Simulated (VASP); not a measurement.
# A VASP study of Cd2Ni (PW91): structure first, properties next

Aim: relax Cd2Ni, then compute properties on the relaxed cell. The steps: first try, full relaxation (PW91), second relaxation, density, ELF and potential (PW91), band structure (PW91), density of states (PW91), bands along the symmetry lines (PW91 + SOC) and core levels (PW91). The cell is invented: other elements were put on sites of a known structure type. It may not be a known or stable phase.

Method: PW91, spin-polarised from a ferromagnetic start (one magnetic atom a cell); plane waves and PAW (Cd, Ni), in the first sound run; inputs show where later runs differ, in VASP 6.6.1.

## 1. The structure

Symmetry: P6/mmm, No. 191, hexagonal system. Conventional cell: a = 4.534 Å, b = 4.534 Å, c = 3.206 Å, α = 90.00°, β = 90.00°, γ = 120.00°. Nearest to Cd lie 3 Cd at 2.62 Å and 6 Ni at 3.07 Å. Ni has 12 Cd at 3.07 Å and 2 Ni at 3.21 Å nearest. Farther neighbours are not listed.

As a file:

```cif
data_structure
_symmetry_space_group_name_H-M 'P6/mmm'
_symmetry_Int_Tables_number 191
_cell_length_a 4.5335
_cell_length_b 4.5335
_cell_length_c 3.2055
_cell_angle_alpha 90.000
_cell_angle_beta 90.000
_cell_angle_gamma 120.000
_cell_volume 57.06
loop_
_atom_site_label
_atom_site_type_symbol
_atom_site_symmetry_multiplicity
_atom_site_Wyckoff_symbol
_atom_site_fract_x
_atom_site_fract_y
_atom_site_fract_z
_atom_site_occupancy
Cd1 Cd 2 d 0.33333 0.66667 0.50000 1
Ni1 Ni 1 a 0.00000 0.00000 0.00000 1
```

## 2. First try

This run is made with a changed input; what comes of it follows.

Input file INCAR:

```
SYSTEM = Cd2Ni
PREC = Accurate
ENCUT = 400
EDIFF = 1E-06
NELM = 53
ISMEAR = 0
SIGMA = 0.05
LREAL = .FALSE.
ALGO = Normal
GGA = 91
ISPIN = 2
MAGMOM = 0 0 1
LMAXMIX = 4
LORBIT = 11
LWAVE = .FALSE.
LCHARG = .FALSE.
IBRION = 2
NSW = 30
ISIF = 3
EDIFFG = -0.01
LDAU = .TRUE.
LDAUTYPE = 2
LDAUL = 2 2 2 2 2
LDAUU = 4
```

Input file POSCAR:

```
Cd2Ni
1.0
    4.5335227100      0.0000000000      0.0000000000
   -2.2667613600      3.9261458400      0.0000000000
    0.0000000000      0.0000000000      3.2055296000
Cd Ni
2 1
Direct
    0.3333333300      0.6666666700      0.5000000000
    0.6666666700      0.3333333300      0.5000000000
    0.0000000000      0.0000000000      0.0000000000
```

Input file KPOINTS:

```
Automatic mesh
0
Gamma
6 6 7
0 0 0
```

The projector-augmented-wave data sets are Cd and Ni (PBE family, release 64).

The run is started by

```sh
$ mpirun -np 1 vasp_std
```

The program printed:

```text
[banner, memory and clock lines left out]
running    1 mpi-ranks, on    1 nodes
[...]
|                                                                             |
|               ----> ADVICE to this user running VASP <----                  |
|                                                                             |
|     You enforced a specific xc type in the INCAR file but a different       |
|     [... a line on the potential file left out ...]
|     I HOPE YOU KNOW WHAT YOU ARE DOING!                                     |
|                                                                             |

|                                                                             |
|     EEEEEEE  RRRRRR   RRRRRR   OOOOOOO  RRRRRR      ###     ###     ###     |
|     E        R     R  R     R  O     O  R     R     ###     ###     ###     |
|     E        R     R  R     R  O     O  R     R     ###     ###     ###     |
|     EEEEE    RRRRRR   RRRRRR   O     O  RRRRRR       #       #       #      |
|     E        R   R    R   R    O     O  R   R                               |
|     E        R    R   R    R   O     O  R    R      ###     ###     ###     |
|     EEEEEEE  R     R  R     R  OOOOOOO  R     R     ###     ###     ###     |
|                                                                             |
|     Error reading item LDAUU from file INCAR.                               |
|     Error code was IERR= 5 ... .                                            |
|                                                                             |
|       ---->  I REFUSE TO CONTINUE WITH THIS SICK JOB ... BYE!!! <----       |
|                                                                             |

1
```

The job ended after 0.8 s (1 MPI rank of AMD EPYC 7R43, shared host).

Lines that name or quote the potential files are left out of all logs, and their timing lines are given in words.

VASP stopped before it finished a first electronic cycle.

VASP's message: “Error reading item LDAUU from file INCAR. Error code was IERR= 5 ... .”. No number of this run is used.

The fault in the input: wrong count of Hubbard values (LDAU = true, LDAUTYPE = 2, LDAUL = "2 2 2 2 2" and LDAUU = "4"). LDAUL, LDAUU and LDAUJ need one entry a species.

## 3. Full relaxation (PW91)

This step: PW91, spin-polarised from a ferromagnetic start (one magnetic atom a cell); plane waves and PAW (Cd, Ni); invented cell (VASP 6.6.1).

Properties are meant for the cell that this level of theory prefers, so cell and atoms are relaxed first (ISIF = 3) until forces and stress are small; EDIFFG sets the threshold.

INCAR, as its differences from that of step 2:

```diff
@@ -4,3 +4,3 @@
 EDIFF = 1E-06
-NELM = 53
+NELM = 100
 ISMEAR = 0
@@ -17,8 +17,4 @@
 IBRION = 2
-NSW = 30
+NSW = 60
 ISIF = 3
 EDIFFG = -0.01
-LDAU = .TRUE.
-LDAUTYPE = 2
-LDAUL = 2 2 2 2 2
-LDAUU = 4
```

POSCAR is that of step 2.

KPOINTS is that of step 2.

The run is started by

```sh
$ mpirun -np 1 vasp_std
```

The program printed:

```text
[banner, memory and clock lines left out]
running    1 mpi-ranks, on    1 nodes
 distrk:  each k-point on    1 cores,    1 groups
 distr:  one band on    1 cores,    1 groups

 POSCAR found type information on POSCAR CdNi
 POSCAR found :  2 types and       3 ions
|                                                                             |
|               ----> ADVICE to this user running VASP <----                  |
|                                                                             |
|     You enforced a specific xc type in the INCAR file but a different       |
|     [... a line on the potential file left out ...]
|     I HOPE YOU KNOW WHAT YOU ARE DOING!                                     |
|                                                                             |

 LDA part: xc-table for (Slater(with rela. corr.)+CA(PZ))
 , standard interpolation
 POSCAR, INCAR and KPOINTS ok, starting setup
 FFT: planning ... GRIDC
 FFT: planning ... GRID_SOFT
 FFT: planning ... GRID
 WAVECAR not read
 entering main loop
       N       E                     dE             d eps       ncg     rms          rms(c)
DAV:   1     0.233214044372E+03    0.23321E+03   -0.14450E+04  2488   0.137E+03
DAV:   2     0.268212120684E+01   -0.23053E+03   -0.21896E+03  2530   0.363E+02
DAV:   3    -0.639446983279E+01   -0.90766E+01   -0.89273E+01  2740   0.905E+01
DAV:   4    -0.646577641868E+01   -0.71307E-01   -0.71231E-01  2844   0.727E+00
DAV:   5    -0.646716744741E+01   -0.13910E-02   -0.13910E-02  2898   0.105E+00    0.821E+00
DAV:   6    -0.692760882410E+01   -0.46044E+00   -0.47449E+00  2546   0.293E+01    0.940E+00
DAV:   7    -0.605963428889E+01    0.86797E+00   -0.24616E+00  3078   0.224E+01    0.489E+00
DAV:   8    -0.603072028049E+01    0.28914E-01   -0.15611E-01  2806   0.367E+00    0.202E+00
DAV:   9    -0.602518679545E+01    0.55335E-02   -0.17225E-02  2904   0.169E+00    0.519E-01
DAV:  10    -0.602524389066E+01   -0.57095E-04   -0.58556E-04  2976   0.241E-01    0.128E-01
DAV:  11    -0.602527442439E+01   -0.30534E-04   -0.53968E-05  3046   0.787E-02    0.532E-02
DAV:  12    -0.602531025056E+01   -0.35826E-04   -0.63290E-05  2942   0.879E-02    0.435E-02
DAV:  13    -0.602531915651E+01   -0.89059E-05   -0.73905E-06  2620   0.278E-02    0.225E-02
DAV:  14    -0.602532218459E+01   -0.30281E-05   -0.39429E-06  2358   0.240E-02    0.841E-03
DAV:  15    -0.602532225199E+01   -0.67401E-07   -0.86038E-07  1638   0.104E-02
   1 F= -.60253223E+01 E0= -.60243045E+01  d E =-.602532E+01  mag=    -0.0419
 curvature:   0.00 expect dE= 0.000E+00 dE for cont linesearch  0.000E+00
 trial: gam= 0.00000 g(F)=  0.125E-42 g(S)=  0.310E+00 ort = 0.000E+00 (trialstep = 0.100E+01)
 search vector abs. value=  0.310E+00
 bond charge predicted
       N       E                     dE             d eps       ncg     rms          rms(c)
DAV:   1    -0.846987615777E+01   -0.24446E+01   -0.65605E+01  2674   0.722E+01    0.111E+01
DAV:   2    -0.981912871157E+01   -0.13493E+01   -0.15473E+01  2560   0.542E+01    0.159E+01
DAV:   3    -0.650964964284E+01    0.33095E+01   -0.70907E+00  2926   0.444E+01    0.331E+00
DAV:   4    -0.633817119302E+01    0.17148E+00   -0.49241E-01  2596   0.617E+00    0.237E+00
DAV:   5    -0.629473697102E+01    0.43434E-01   -0.17444E-01  2804   0.590E+00    0.124E+00
DAV:   6    -0.628136742098E+01    0.13370E-01   -0.22379E-02  2810   0.212E+00    0.468E-01
DAV:   7    -0.628106855320E+01    0.29887E-03   -0.14257E-03  3070   0.340E-01    0.231E-01
DAV:   8    -0.628095283799E+01    0.11572E-03   -0.31314E-04  3042   0.226E-01    0.529E-02
DAV:   9    -0.628096059242E+01   -0.77544E-05   -0.27619E-05  2864   0.461E-02    0.265E-02
DAV:  10    -0.628095966442E+01    0.92800E-06   -0.32482E-06  2014   0.241E-02
   2 F= -.62809597E+01 E0= -.62803440E+01  d E =-.255637E+00  mag=    -0.0001
[...]
3 F= -.63428982E+01 E0= -.63419075E+01  d E =-.317576E+00  mag=     0.0000
 curvature:  -0.87 expect dE=-0.330E-03 dE for cont linesearch -0.173E-03
 ZBRENT: interpolating
 opt :   1.6239  next Energy=    -6.343009 (dE=-0.318E+00)
 bond charge predicted
       N       E                     dE             d eps       ncg     rms          rms(c)
DAV:   1    -0.634614112467E+01   -0.32427E-02   -0.87902E-02  2740   0.281E+00    0.410E-01
DAV:   2    -0.634837029691E+01   -0.22292E-02   -0.21131E-02  2608   0.206E+00    0.701E-01
DAV:   3    -0.634353019437E+01    0.48401E-02   -0.12193E-02  2896   0.155E+00    0.184E-01
DAV:   4    -0.634309646740E+01    0.43373E-03   -0.52289E-04  2772   0.272E-01    0.752E-02
DAV:   5    -0.634302297295E+01    0.73494E-04   -0.11278E-04  2992   0.113E-01    0.176E-02
DAV:   6    -0.634302252968E+01    0.44327E-06   -0.83290E-06  2720   0.350E-02
   4 F= -.63430225E+01 E0= -.63420794E+01  d E =-.317700E+00  mag=    -0.0000
 curvature:  -0.56 expect dE=-0.175E-04 dE for cont linesearch -0.765E-06
 trial: gam=-0.00200 g(F)=  0.183E-43 g(S)=  0.315E-04 ort = 0.652E-03 (trialstep = 0.112E+01)
 search vector abs. value=  0.301E-04
 reached required accuracy - stopping structural energy minimisation
```

Wall time 3.9 min (1 MPI rank); peak memory 0.15 GiB.

OUTCAR, selected parts (step 3):

```text
ion  position               nearest neighbor table
   1  0.333  0.667  0.500-   2 2.62   2 2.62   2 2.62   3 3.07   3 3.07   3 3.07   3 3.07   3 3.07
                             3 3.07
   2  0.667  0.333  0.500-   1 2.62   1 2.62   1 2.62   3 3.07   3 3.07   3 3.07   3 3.07   3 3.07
                             3 3.07
   3  0.000  0.000  0.000-   1 3.07   2 3.07   1 3.07   2 3.07   2 3.07   2 3.07   1 3.07   1 3.07
                             2 3.07   2 3.07   1 3.07   1 3.07

  LATTYP: Found a hexagonal cell.
 ALAT       =     4.5335227100
 C/A-ratio  =     0.7070725802

 Subroutine GETGRP returns: Found 24 space group operations
 (whereof 24 operations were pure point group operations)

The static configuration has the point symmetry D_6h.

 Found     28 irreducible k-points:

   k-points           NKPTS =     28   k-points in BZ     NKDIM =     28   number of bands    NBANDS=     22

   dimension x,y,z NGX =    30 NGY =   30 NGZ =   24
   dimension x,y,z NGXF=    60 NGYF=   60 NGZF=   48

   ENCUT  =  400.0 eV  29.40 Ry    5.42 a.u.   7.39  7.39  5.23*2*pi/ulx,y,z

   NELECT =      34.0000    total number of electrons

 k-points in reciprocal lattice and weights: Automatic mesh
   0.00000000  0.00000000  0.00000000       0.004
   0.16666667  0.00000000  0.00000000       0.024
   0.33333333  0.00000000  0.00000000       0.024
   0.50000000  0.00000000  0.00000000       0.012
   0.16666667  0.16666667  0.00000000       0.024
   0.33333333  0.16666667  0.00000000       0.048
   0.33333333  0.33333333  0.00000000       0.008
   0.00000000  0.00000000  0.14285714       0.008
   0.16666667  0.00000000  0.14285714       0.048
[...]
0.33333333  0.16666667  0.42857143       0.095
   0.33333333  0.33333333  0.42857143       0.016

 average (electrostatic) potential at core
       1 -38.3326       2 -38.3326       3 -86.6457

 E-fermi :   4.0291

 spin component 1
 k-point     1 :       0.0000    0.0000    0.0000
  band No.  band energies     occupation
    ...
     12       2.2287      1.00000
     13       2.2287      1.00000
     14       2.2687      1.00000
     15       3.3850      1.00000
     16       3.3850      1.00000
     17       6.4879      0.00000
     18       6.6513      0.00000
     19       6.6513      0.00000
     20       6.7658      0.00000
     21       6.7658      0.00000
    ...

 k-point     2 :       0.1667    0.0000    0.0000
  band No.  band energies     occupation
    ...
     12       1.7286      1.00000
     13       2.2564      1.00000
     14       2.2632      1.00000
     15       3.3731      1.00000
     16       3.3869      1.00000
     17       4.1486      0.00036
     18       4.9248      0.00000
     19       6.0752      0.00000
     20       8.4976      0.00000
     21       8.8824      0.00000
    ...

 k-point     3 :       0.3333    0.0000    0.0000
  band No.  band energies     occupation
    ...
     14       2.3799      1.00000
     15       3.0727      1.00000
     16       3.3531      1.00000
     17       3.3904      1.00000
     18       3.6116      1.00000
     19       5.7764      0.00000
     20      10.8595      0.00000
     21      11.3971      0.00000
     22      13.9248      0.00000

 k-point     4 :       0.5000    0.0000    0.0000
  band No.  band energies     occupation
    ...
     14       2.6212      1.00000
     15       2.8666      1.00000
     16       2.9380      1.00000
     17       3.3450      1.00000
     18       3.3922      1.00000
     19       5.7035      0.00000
     20      13.8206      0.00000
     21      14.0016      0.00000
     22      14.0866      0.00000

 k-point     5 :       0.1667    0.1667    0.0000
  band No.  band energies     occupation
    ...
     14       2.4266      1.00000
     15       3.2072      1.00000
     16       3.3602      1.00000
     17       3.3874      1.00000
     18       3.5854      1.00000
     19       7.6241      0.00000
     20       7.8611      0.00000
     21      12.1941      0.00000
     22      12.4217      0.00000

 k-point     6 :       0.3333    0.1667    0.0000
  band No.  band energies     occupation
    ...
     14       2.4954      1.00000
     15       2.9207      1.00000
     16       3.1410      1.00000
     17       3.3531      1.00000
     18       3.3856      1.00000
     19       7.3357      0.00000
     20      10.4344      0.00000
     21      13.6305      0.00000
     22      14.9002      0.00000

  Total       -0.0273513     -0.0273513     -0.0215298      0.0000000     -0.0000000     -0.0000000
  in kB       -0.8229898     -0.8229898     -0.6478218      0.0000000     -0.0000000     -0.0000000
  external PRESSURE =      -0.7646004 kB  Pullay stress =       0.0000000 kB

  energy-cutoff  :      400.00
  volume of cell :       53.25
      direct lattice vectors                 reciprocal lattice vectors
     4.641271630 -0.000000000  0.000000000     0.215458193  0.124394846 -0.000000000
    -2.320635820  4.019459142 -0.000000000     0.000000000  0.248789692 -0.000000000
    -0.000000000  0.000000000  2.854236136    -0.000000000 -0.000000000  0.350356436

 POSITION                                       TOTAL-FORCE (eV/Angst)
 -----------------------------------------------------------------------------------
     -0.00000      2.67964      1.42712         0.000000      0.000000      0.000000
      2.32064      1.33982      1.42712        -0.000000     -0.000000     -0.000000
      0.00000     -0.00000      0.00000         0.000000     -0.000000      0.000000
 -----------------------------------------------------------------------------------
    total drift:                               -0.000000      0.000000      0.000000

  FREE ENERGIE OF THE ION-ELECTRON SYSTEM (eV)
  ---------------------------------------------------
  free  energy   TOTEN  =        -6.3430225297 eV

  energy  without entropy=       -6.3411363406  energy(sigma->0) =       -6.34207944

 reached required accuracy - stopping structural energy minimisation

 total charge
# of ion       s       p       d       tot
------------------------------------------
    1        0.526   0.381   9.488  10.395
    2        0.526   0.381   9.488  10.395
    3        0.328   0.249   8.396   8.973
--------------------------------------------------
tot          1.380   1.011  27.372  29.763

 magnetization (x)
# of ion       s       p       d       tot
------------------------------------------
    1        0.000   0.000   0.000   0.000
    2        0.000   0.000   0.000   0.000
    3       -0.000  -0.000  -0.000  -0.000
--------------------------------------------------
tot         -0.000  -0.000  -0.000  -0.000

[... 6 further parts left out ...]
```

The moments of the start collapse, so the state is non-magnetic; other starts or orders were not tried. The k-mesh is coarse for a metal. LASPH is off, so gradient terms of the non-spherical density inside the spheres are left out; for open d or f shells this can shift gaps and moments. The PAW data sets were made with PBE, which is usual practice but a small mismatch for other functionals. The run keeps the 24 symmetry operations of its start, so it cannot find a distortion of lower symmetry.

Step by step:

```tsv
step	energy less that of the first step (eV)	largest force (eV/Å)	pressure (GPa)	volume (Å³)
1	0.0000	0.0000	-2.22	57.06
2	-0.2556	0.0000	-1.78	54.77
3	-0.3176	0.0000	-0.11	53.16
4	-0.3177	0.0000	-0.08	53.25
```

```tsv
conventional cell, symmetrised	before	after	change
a (Å)	4.534	4.641	+2.4 %
b (Å)	4.534	4.641	+2.4 %
c (Å)	3.206	2.854	-11.0 %
volume (Å³/atom)	19.02	17.75	-6.7 %
```

Final coordinates:

```cif
data_structure
_symmetry_space_group_name_H-M 'P 1'
_symmetry_Int_Tables_number 1
_cell_length_a 4.6413
_cell_length_b 4.6413
_cell_length_c 2.8542
_cell_angle_alpha 90.000
_cell_angle_beta 90.000
_cell_angle_gamma 120.000
_cell_volume 53.25
loop_
_atom_site_label
_atom_site_type_symbol
_atom_site_fract_x
_atom_site_fract_y
_atom_site_fract_z
_atom_site_occupancy
Cd1 Cd 0.33333 0.66667 0.50000 1
Cd2 Cd 0.66667 0.33333 0.50000 1
Ni3 Ni 0.00000 0.00000 0.00000 1
```

This step gave:

| Property | Result |
| --- | --- |
| electrons | 34 |
| bands | 22 |
| irreducible k-points | 28 |
| symmetry operations | 24 |
| free energy (TOTEN) | -6.343 eV |
| energy at zero smearing | -6.342 eV |
| Fermi energy | 4.029 eV |
| pressure | -0.07646 GPa |
| metallic | yes |
| SCF cycles over all ionic steps | 40 |

The spin moment in the PAW sphere vanishes on all atoms.

It ends with forces that vanish by symmetry and a pressure of -0.08 GPa.

(Continued in part 2 of 4.)

[Lines on the potential files, build, host, timing and source positions are cut from VASP's logs without a mark.]

[Logs are printed without paths, hosts, clocks, repeated set-up lines and the standing remarks that a program may print on its own settings, such as how far it seeks lower states.]

[Hosts, paths, dates, database ids (printed as entryN), source tags and the programs' standing remarks are cut or masked in the printed files.]

[A measured line is paired with the nearest computed mode of its activity, which favours agreement.]

[In band tables of VASP the shares of atoms and orbitals are scaled to a sum of 1 inside the atoms' spheres.]
